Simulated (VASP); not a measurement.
Calculation: PBE GGA, VASP's PBE PAW potentials (set 64) (plane waves; VASP).

The input files of a VASP run:

**INCAR**
```
ISPIN  =  2   ! spin-polarised
SIGMA  =  0.05   ! width (eV)
NELECT  =  254.0
LORBIT  =  11
LHYPERFINE  =  T
LCHARG  =  F
NUPDOWN  =  2
ENCUT  =  400   ! plane-wave cut-off (eV)
LWAVE  =  T
ALGO  =  Fast   ! Davidson, then RMM-DIIS
SYSTEM  =  Ge63
GGA  =  PE   ! PBE
LASPH  =  T   ! aspherical one-centre terms
ISMEAR  =  0   ! Gaussian
PREC  =  Normal
NELMIN  =  4
ISYM  =  0
EDIFF  =  1E-6
MAGMOM  =  63*0.0317
LMAXMIX  =  4
NELM  =  100   ! most electronic steps
LREAL  =  Auto   ! projection in real space or not
```

POSCAR:
```
Ge63
1
   11.5673955220     0.0000000000     0.0000000000
    0.0000000000    11.5673955220     0.0000000000
    0.0000000000     0.0000000000    11.5673955220
Ge
63
Direct
  0.5000469150   0.0003731775   0.0002118122
  0.6268501053   0.1255134569   0.1262459746
  0.7496760308   0.2500153190   0.9997186720
  0.8742869564   0.3731228878   0.1259685487
  0.7498928710   0.9991285138   0.2507316425
  0.8743327041   0.1259265275   0.3733380650
  0.0000253806   0.0000744995   0.0000756818
  0.1246936911   0.1248711947   0.1247439147
  0.2504358347   0.2503839121   0.0010613410
  0.3758057058   0.3756457375   0.1254855861
  0.5000543190   0.5000279674   0.9999460885
  0.6244339728   0.6245009486   0.1252183688
  0.7498398898   0.7499062719   0.0009032216
  0.8753656180   0.8754831099   0.1248087952
  0.2503689762   0.0014016437   0.2505257321
  0.3757755620   0.1256604530   0.3758936568
  0.4996848319   0.2519930185   0.2520624995
  0.6188517842   0.3812133851   0.3811029660
  0.7480208116   0.5005142526   0.2519107017
  0.8746498547   0.6244314155   0.3756558126
  0.5000624684   0.0000085813   0.5000779742
  0.6243519752   0.1255544971   0.6243156573
  0.7480921986   0.2521409011   0.5004206849
  0.8748527791   0.3754387386   0.6246056628
  0.7495938767   0.0011495673   0.7497347608
  0.8753091928   0.1247178200   0.8755229765
  0.9999875991   0.4999412036   0.0001636412
  0.1255027688   0.6269503125   0.1259230010
  0.2501092055   0.7501113698   0.9996405901
  0.3731393554   0.8748559239   0.1259043438
  0.0009818260   0.2504072522   0.2505041970
  0.1255213788   0.3756794119   0.3757802273
  0.2518822705   0.4996042131   0.2518512081
  0.3807621380   0.6192288286   0.3807772276
  0.5003511326   0.7482083879   0.2517780531
  0.6243802008   0.8745107158   0.3757365050
  0.0000075578   0.0002436522   0.5000254703
  0.1258570868   0.1256229525   0.6268829069
  0.2519707392   0.2520468562   0.4998293460
  0.3811090775   0.3812402213   0.6190205544
  0.6192398144   0.6190872024   0.6192428788
  0.7482019070   0.7481365264   0.4997227662
  0.8743006205   0.8746830264   0.6268527367
  0.2505168402   0.9992303424   0.7498564697
  0.3732422806   0.1258833075   0.8744326695
  0.5004472637   0.2520366643   0.7481383044
  0.6246439844   0.3753046381   0.8749293250
  0.7482432246   0.4994713167   0.7483146285
  0.8744492894   0.6269461896   0.8744256917
  0.9991448604   0.7500042925   0.2505495339
  0.1257070598   0.8747243278   0.3732060042
  0.9999969652   0.5000073798   0.5001094596
  0.1251986548   0.6245752430   0.6244713786
  0.2518270469   0.7482694575   0.5004050406
  0.3757120484   0.8746250389   0.6244764297
  0.9993777251   0.2501468731   0.7498683922
  0.1257860465   0.3731219203   0.8744979558
  0.2518502267   0.5005624806   0.7482287006
  0.3753049493   0.6246941287   0.8750200936
  0.4996300797   0.7481006490   0.7483478969
  0.6268530140   0.8745777639   0.8744752106
  0.0007241192   0.7499949647   0.7496849535
  0.1246353365   0.8754881671   0.8753784097
```

KPOINTS:
```
Automatic mesh
0
Gamma
1 1 1
0 0 0
```

POTCAR, in this order: Ge (PBE.64 set). Program: vasp_gam. Read from the step before: WAVECAR.

Output

**OUTCAR**
```
 ion  position               nearest neighbor table
   1  0.500  0.000  0.000-   2 2.52  45 2.53  30 2.53  61 2.53
   2  0.627  0.126  0.126-   3 2.50   5 2.50   1 2.52  17 2.53
   3  0.750  0.250  1.000-   2 2.50   4 2.50  47 2.51  26 2.51
   4  0.874  0.373  0.126-  31 2.50   3 2.50  27 2.53  19 2.54
   5  0.750  0.999  0.251-   6 2.50   2 2.50  14 2.50  36 2.51
   6  0.874  0.126  0.373-   5 2.50  31 2.50  37 2.52  23 2.53
   7  0.000  0.000  0.000-  63 2.50  26 2.50  14 2.50   8 2.50
   8  0.125  0.125  0.125-   7 2.50  15 2.50   9 2.50  31 2.50
   9  0.250  0.250  0.001-  45 2.50  57 2.50   8 2.50  10 2.50
  10  0.376  0.376  0.125-  17 2.50  11 2.50  33 2.50   9 2.50
  11  0.500  0.500  1.000-  12 2.50  10 2.50  47 2.50  59 2.50
  12  0.624  0.625  0.125-  11 2.50  19 2.50  35 2.50  13 2.51
  13  0.750  0.750  0.001-  49 2.50  61 2.50  14 2.50  12 2.51
  14  0.875  0.875  0.125-   7 2.50  50 2.50  13 2.50   5 2.50
  15  0.250  0.001  0.251-  30 2.50  51 2.50   8 2.50  16 2.50
  16  0.376  0.126  0.376-  17 2.50  21 2.50  39 2.50  15 2.50
  17  0.500  0.252  0.252-  16 2.50  10 2.50  18 2.52   2 2.53
  18  0.619  0.381  0.381-  17 2.52  23 2.52  19 2.52
  19  0.748  0.501  0.252-  12 2.50  20 2.50  18 2.52   4 2.54
  20  0.875  0.624  0.376-  52 2.50  42 2.50  19 2.50  50 2.51
  21  0.500  0.000  0.500-  22 2.50  16 2.50  55 2.50  36 2.50
  22  0.624  0.126  0.624-  21 2.50  46 2.50  23 2.50  25 2.50
  23  0.748  0.252  0.500-  22 2.50  24 2.50  18 2.52   6 2.53
  24  0.875  0.375  0.625-  52 2.50  23 2.50  48 2.50  56 2.50
...
```

File OSZICAR:
```
       N       E                     dE             d eps       ncg     rms          rms(c)
DAV:   1    -0.267785775083E+03   -0.26779E+03   -0.85978E-06   696   0.512E-03    0.179E-03
RMM:   2    -0.267785774829E+03    0.25366E-06   -0.12358E-06   399   0.186E-03    0.797E-04
RMM:   3    -0.267785774825E+03    0.42746E-08   -0.32543E-07   309   0.826E-04    0.462E-04
RMM:   4    -0.267785774827E+03   -0.17035E-08   -0.86852E-08   194   0.553E-04
   1 F= -.26778577E+03 E0= -.26776649E+03  d E =-.385631E-01  mag=     2.0000
```

**OUTCAR**
```
------------------------ aborting loop because EDIFF is reached ----------------------------------------
  FORCE on cell =-STRESS in cart. coord.  units (eV):
  Direction    XX          YY          ZZ          XY          YZ          ZX
  --------------------------------------------------------------------------------------
  Total       30.8664238     30.8551153     30.8578022     -0.0134842      0.0041492      0.0185401
  in kB       31.9514182     31.9397122     31.9424936     -0.0139582      0.0042950      0.0191918
  external PRESSURE =      31.9445414 kB  Pullay stress =       0.0000000 kB
  volume of cell :     1547.77
      direct lattice vectors                 reciprocal lattice vectors
    11.567395522  0.000000000  0.000000000     0.086449884  0.000000000  0.000000000
     0.000000000 11.567395522  0.000000000     0.000000000  0.086449884  0.000000000
     0.000000000  0.000000000 11.567395522     0.000000000  0.000000000  0.086449884
 POSITION                                       TOTAL-FORCE (eV/Angst)
 -----------------------------------------------------------------------------------
      5.78424      0.00432      0.00245         0.000712     -0.007776     -0.002750
      7.25102      1.45186      1.46034         0.009112      0.004713     -0.007522
      8.67180      2.89203     11.56414        -0.000160      0.006122     -0.006077
     10.11322      4.31606      1.45713         0.001815      0.002439     -0.005955
      8.67431     11.55731      2.90031        -0.004305     -0.000991     -0.000834
     10.11375      1.45664      4.31855         0.004021     -0.001876     -0.004105
      0.00029      0.00086      0.00088         0.001020      0.003228      0.003091
      1.44238      1.44443      1.44296        -0.002565     -0.003714     -0.000684
      2.89689      2.89629      0.01228         0.000213      0.005464     -0.001673
      4.34709      4.34524      1.45154        -0.002833      0.005416     -0.009376
      5.78433      5.78402     11.56677        -0.002427     -0.000314     -0.002803
      7.22307      7.22385      1.44845         0.000890      0.003583     -0.005445
      8.67369      8.67446      0.01045        -0.003014     -0.000651     -0.000486
     10.12570     10.12706      1.44371         0.001418     -0.001154      0.000718
      2.89612      0.01621      2.89793        -0.000410     -0.008213      0.001309
      4.34674      1.45356      4.34811        -0.005690     -0.012485     -0.002465
      5.78005      2.91490      2.91571        -0.004876      0.000575      0.000713
      7.15850      4.40965      4.40837         0.005386      0.007327      0.006071
      8.65265      5.78965      2.91395         0.001070      0.008887      0.000042
     10.11742      7.22305      4.34536         0.004111     -0.001374      0.002796
      5.78442      0.00010      5.78460        -0.001663     -0.001703     -0.002795
      7.22213      1.45234      7.22171         0.001371     -0.004123      0.003954
      8.65348      2.91661      5.78856         0.001334     -0.001206      0.007965
     10.11977      4.34285      7.22506         0.003616      0.001823      0.003735
      8.67085      0.01330      8.67248         0.000968     -0.001525     -0.001425
     10.12505      1.44266     10.12752         0.000230      0.003350     -0.001838
     11.56725      5.78302      0.00189        -0.000756      0.005170     -0.004406
      1.45174      7.25218      1.45660         0.001792      0.002283     -0.004059
      2.89311      8.67683     11.56324         0.004063     -0.002540     -0.004893
      4.31625     10.11980      1.45639        -0.002078     -0.009176     -0.004114
      0.01136      2.89656      2.89768        -0.001045      0.003606      0.001778
      1.45196      4.34563      4.34680        -0.010198      0.002517     -0.000458
      2.91362      5.77912      2.91326        -0.000171     -0.002446      0.001813
      4.40443      7.16286      4.40460         0.009686     -0.003676      0.009688
      5.78776      8.65482      2.91242         0.005537     -0.000134      0.001468
      7.22245     10.11581      4.34629         0.000026      0.007188     -0.001651
      0.00009      0.00282      5.78399         0.001161     -0.004440      0.003817
      1.45584      1.45313      7.25140        -0.001564      0.000989      0.009305
      2.91465      2.91553      5.78172         0.001372     -0.000213     -0.004144
      4.40844      4.40996      7.16046         0.001743      0.008262      0.004923
      7.16299      7.16123      7.16303        -0.010773     -0.008731      0.002291
      8.65475      8.65399      5.78049        -0.001392      0.001148     -0.001556
     10.11338     10.11780      7.25105        -0.003370     -0.006596      0.004513
      2.89783     11.55849      8.67389         0.000669     -0.003623     -0.002066
      4.31744      1.45614     10.11491        -0.000165     -0.001459     -0.000650
      5.78887      2.91541      8.65401         0.004576     -0.000357      0.002329
      7.22550      4.34130     10.12065        -0.001390      0.007176      0.003443
      8.65523      5.77758      8.65605         0.001669     -0.004924     -0.000299
     10.11510      7.25213     10.11483        -0.003737     -0.000441     -0.002148
     11.55750      8.67560      2.89821         0.001985     -0.006793      0.003486
      1.45410     10.11828      4.31702         0.002500     -0.007638     -0.000216
     11.56736      5.78378      5.78496        -0.000413      0.000584     -0.003496
      1.44822      7.22471      7.22351        -0.000594      0.000856      0.002998
      2.91298      8.65553      5.78838        -0.000963     -0.000983      0.006749
      4.34601     10.11713      7.22357        -0.000249      0.002810      0.002691
     11.56020      2.89355      8.67402        -0.005020      0.001631      0.003025
      1.45502      4.31605     10.11566        -0.003649      0.004957     -0.002861
      2.91325      5.79020      8.65506        -0.002897      0.012346     -0.000361
      4.34130      7.22608     10.12170         0.002708     -0.001188     -0.000119
      5.77942      8.65358      8.65644        -0.005466      0.001272     -0.000256
      7.25106     10.11659     10.11540         0.000894     -0.001686     -0.001293
      0.00838      8.67549      8.67190         0.002265     -0.001710     -0.000198
      1.44171     10.12712     10.12585         0.003903      0.000139      0.000763
 -----------------------------------------------------------------------------------
    total drift:                                0.016242      0.002144      0.039010
  FREE ENERGIE OF THE ION-ELECTRON SYSTEM (eV)
  ---------------------------------------------------
  free  energy   TOTEN  =      -267.7857748267 eV

  energy  without entropy=     -267.7472117610  energy(sigma->0) =     -267.76649329

 total charge

# of ion       s       p       d       tot
------------------------------------------
    1        1.136   1.193   0.050   2.379
    2        1.143   1.197   0.052   2.392
    3        1.148   1.214   0.053   2.414
    4        1.143   1.196   0.052   2.391
    5        1.148   1.214   0.053   2.414
    6        1.143   1.197   0.052   2.392
    7        1.154   1.216   0.053   2.423
    8        1.153   1.207   0.053   2.413
    9        1.148   1.214   0.053   2.415
   10        1.153   1.217   0.053   2.422
   11        1.156   1.216   0.053   2.424
   12        1.153   1.216   0.053   2.421
   13        1.148   1.213   0.053   2.414
   14        1.153   1.207   0.053   2.413
   15        1.147   1.214   0.053   2.414
   16        1.152   1.217   0.053   2.422
   17        1.151   1.201   0.051   2.402
   18        1.209   1.059   0.038   2.306
   19        1.151   1.200   0.051   2.401
   20        1.153   1.216   0.052   2.421
   21        1.155   1.216   0.053   2.425
...
```
(Selected blocks of OUTCAR.)

The cell is charged, with a uniform compensating background, and no correction is applied: the total energy and the pressure hold a spurious part from the charge.  The supercell is sampled at Γ alone, which is coarse: total energies, pressure and levels can be off, energies of defects by several tenths of an eV.

The cell is a supercell with a defect, built from Ge (diamond): vac_Ge, charge -2. NUPDOWN holds the total moment at 2 μB (a triplet), so the run doesn't show that this is the ground state. The spin is spread over the whole cell rather than localised at the vacancy.
